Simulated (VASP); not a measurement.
All values below come from vdW-DF2, VASP's PBE PAW potentials (set 64) (plane waves; VASP).

VASP input:

File KPOINTS:
```
Automatic mesh
0
Gamma
12 12 12
0 0 0
```

File POSCAR:
```
InP
1
    0.0000000000     3.0530453379     3.0530453379
    3.0530453379     0.0000000000     3.0530453379
    3.0530453379     3.0530453379     0.0000000000
In P
1 1
Direct
  0.0000000000   0.0000000000   0.0000000000
  0.2500000000   0.2500000000   0.2500000000
```

**INCAR**
```
AGGAC = 0.0
ALGO = Normal
EDIFF = 1E-7
ENCUT = 520
GGA = ML
ISIF = 2
ISMEAR = -5
LASPH = .TRUE.
LCHARG = .TRUE.
LMAXMIX = 4
LORBIT = 11
LREAL = .FALSE.
LUSE_VDW = .TRUE.
LWAVE = .FALSE.
NEDOS = 601
NELM = 100
PREC = Accurate
SYSTEM = InP
ZAB_VDW = -1.8867
```

POTCAR, in this order: In_d P (PBE.64 set). Program: vasp_std.

Output of the run:

**OUTCAR**
```
 ion  position               nearest neighbor table
   1  0.000  0.000  0.000-   2 2.64   2 2.64   2 2.64   2 2.64
   2  0.250  0.250  0.250-   1 2.64   1 2.64   1 2.64   1 2.64
  LATTYP: Found a face centered cubic cell.
 ALAT       =     6.1060906758
 Subroutine PRICEL returns:
 Original cell was already a primitive cell.
 Subroutine GETGRP returns: Found 24 space group operations
The static configuration has the point symmetry T_d .
The dynamic configuration has the point symmetry T_d .
 Subroutine INISYM returns: Found 24 space group operations
 Subroutine IBZKPT returns following result:
 Found     72 irreducible k-points:

 Following reciprocal coordinates:
            Coordinates               Weight
  0.000000  0.000000  0.000000      1.000000
  0.083333  0.000000  0.000000      8.000000
  0.166667  0.000000  0.000000      8.000000
  0.250000  0.000000  0.000000      8.000000
  0.333333  0.000000  0.000000      8.000000
  0.416667  0.000000  0.000000      8.000000
  0.500000  0.000000  0.000000      4.000000
  0.083333  0.083333  0.000000      6.000000
  0.166667  0.083333  0.000000     24.000000
  0.250000  0.083333  0.000000     24.000000
  0.333333  0.083333  0.000000     24.000000
  0.416667  0.083333  0.000000     24.000000
  0.500000  0.083333  0.000000     24.000000
 -0.416667  0.083333  0.000000     24.000000
 -0.333333  0.083333  0.000000     24.000000
 -0.250000  0.083333  0.000000     24.000000
 -0.166667  0.083333  0.000000     24.000000
 -0.083333  0.083333  0.000000     12.000000
  0.166667  0.166667  0.000000      6.000000
  0.250000  0.166667  0.000000     24.000000
  0.333333  0.166667  0.000000     24.000000
  0.416667  0.166667  0.000000     24.000000
  0.500000  0.166667  0.000000     24.000000
 -0.416667  0.166667  0.000000     24.000000
 -0.333333  0.166667  0.000000     24.000000
 -0.250000  0.166667  0.000000     24.000000
 -0.166667  0.166667  0.000000     12.000000
  0.250000  0.250000  0.000000      6.000000
  0.333333  0.250000  0.000000     24.000000
  0.416667  0.250000  0.000000     24.000000
  0.500000  0.250000  0.000000     24.000000
 -0.416667  0.250000  0.000000     24.000000
 -0.333333  0.250000  0.000000     24.000000
 -0.250000  0.250000  0.000000     12.000000
  0.333333  0.333333  0.000000      6.000000
  0.416667  0.333333  0.000000     24.000000
  0.500000  0.333333  0.000000     24.000000
 -0.416667  0.333333  0.000000     24.000000
 -0.333333  0.333333  0.000000     12.000000
  0.416667  0.416667  0.000000      6.000000
   k-points           NKPTS =     72   k-points in BZ     NKDIM =     72   number of bands    NBANDS=     13
   number of dos      NEDOS =    601   number of ions     NIONS =      2
   total plane-waves  NPLWV =  32768
   dimension x,y,z NGX =    32 NGY =   32 NGZ =   32
   dimension x,y,z NGXF=    64 NGYF=   64 NGZF=   64
   ions per type =               1   1
   PREC   = accura    normal or accurate (medium, high low for compatibility)
   ISTART =      0    job   : 0-new  1-cont  2-samecut
   ICHARG =      2    charge: 1-file 2-atom 10-const
   ISPIN  =      1    spin polarized calculation?
   LNONCOLLINEAR =      F non collinear calculations
   LSORBIT =      F    spin-orbit coupling
   INIWAV =      1    electr: 0-lowe 1-rand  2-diag
   ENCUT  =  520.0 eV  38.22 Ry    6.18 a.u.   8.03  8.03  8.03*2*pi/ulx,y,z
   NELM   =    100;   NELMIN=  2; NELMDL= -5     # of ELM steps
   EDIFF  = 0.1E-06   stopping-criterion for ELM
   LREAL  =      F    real-space projection
   NLSPLINE    = F    spline interpolate recip. space projectors
   LMAXMIX     =    4 max onsite mixed and CHGCAR
...
```

### OSZICAR
```
       N       E                     dE             d eps       ncg     rms          rms(c)
DAV:   1     0.120027436840E+03    0.12003E+03   -0.85073E+03  1872   0.148E+03
DAV:   2     0.508715846118E+01   -0.11494E+03   -0.11207E+03  1942   0.328E+02
DAV:   3    -0.349649501429E+01   -0.85837E+01   -0.85162E+01  2450   0.940E+01
DAV:   4    -0.374221756664E+01   -0.24572E+00   -0.24555E+00  2156   0.181E+01
DAV:   5    -0.375575532384E+01   -0.13538E-01   -0.13537E-01  2862   0.368E+00    0.463E+00
DAV:   6    -0.323520622919E+01    0.52055E+00   -0.12178E+00  2705   0.154E+01    0.271E+00
DAV:   7    -0.322393885630E+01    0.11267E-01   -0.21300E-01  2090   0.305E+00    0.116E+00
DAV:   8    -0.322306566411E+01    0.87319E-03   -0.13216E-02  2276   0.146E+00    0.364E-01
DAV:   9    -0.322314544332E+01   -0.79779E-04   -0.35419E-03  2292   0.722E-01    0.187E-01
DAV:  10    -0.322313840084E+01    0.70425E-05   -0.26405E-04  2514   0.123E-01    0.140E-01
DAV:  11    -0.322315363526E+01   -0.15234E-04   -0.57611E-05  2167   0.719E-02    0.246E-02
DAV:  12    -0.322315412658E+01   -0.49131E-06   -0.21238E-05  2462   0.813E-02    0.142E-02
DAV:  13    -0.322315416897E+01   -0.42395E-07   -0.78096E-07  2337   0.818E-03
   1 F= -.32231542E+01 E0= -.32231542E+01  d E =0.000000E+00
```

**OUTCAR**
```
------------------------ aborting loop because EDIFF is reached ----------------------------------------
  FORCE on cell =-STRESS in cart. coord.  units (eV):
  Direction    XX          YY          ZZ          XY          YZ          ZX
  --------------------------------------------------------------------------------------
  Total       -0.0111661     -0.0111661     -0.0111661      0.0000000     -0.0000000      0.0000000
  in kB       -0.3143288     -0.3143288     -0.3143288      0.0000000     -0.0000000      0.0000000
  external PRESSURE =      -0.3143288 kB  Pullay stress =       0.0000000 kB
  volume of cell :       56.92
      direct lattice vectors                 reciprocal lattice vectors
     0.000000000  3.053045338  3.053045338    -0.163770906  0.163770906  0.163770906
     3.053045338  0.000000000  3.053045338     0.163770906 -0.163770906  0.163770906
     3.053045338  3.053045338  0.000000000     0.163770906  0.163770906 -0.163770906
  FREE ENERGIE OF THE ION-ELECTRON SYSTEM (eV)
  ---------------------------------------------------
  free  energy   TOTEN  =        -3.2231541690 eV

  energy  without entropy=       -3.2231541690  energy(sigma->0) =       -3.22315417

 total charge

# of ion       s       p       d       tot
------------------------------------------
    1        0.856   0.655   9.887  11.398
    2        1.058   1.446   0.000   2.504
--------------------------------------------------
tot          1.914   2.101   9.887  13.902
```
(Selected blocks of OUTCAR.)

InP is a semiconductor in reality, but vdW-DF2 at this expanded volume leaves it without a gap on this mesh. For a metal the tetrahedron method with Blöchl corrections gives inexact stress and forces.

The compound is InP in the zinc blende structure. It was relaxed first, which changed the volume by +13 %.
